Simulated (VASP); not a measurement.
A 63-atom supercell of GaAs (zinc blende) holds Ga vacancy in charge state -1. Two states are compared: one without spin polarisation (closed shell, 0 μB) and one with the total moment held at 2 μB. Each energy is a single point at a geometry from PBE, with no relaxation under the hybrid. Level of theory: HSE06 screened hybrid, VASP's PBE PAW potentials (set 64) (plane waves; VASP). Settings: PREC = Normal, LREAL = Auto, ISYM = 0, NELECT = 254.0, EDIFF = 1E-5, 400 eV cut-off, 1×1×1 Γ-centred mesh, Gaussian smearing of 0.050 eV, potentials Ga As.

The cell is charged, with a uniform compensating background. The supercell is sampled at Γ alone, which is coarse: total energies, pressure and levels can be off, energies of defects by several tenths of an eV.

### Question
Which spin state lies lower, and by how much?

### Answer
The state with 2 μB lies lower, by 0.20 eV.

The cell is a supercell with a defect, built from GaAs (zinc blende). The cell's shape comes from a PBE relaxation.
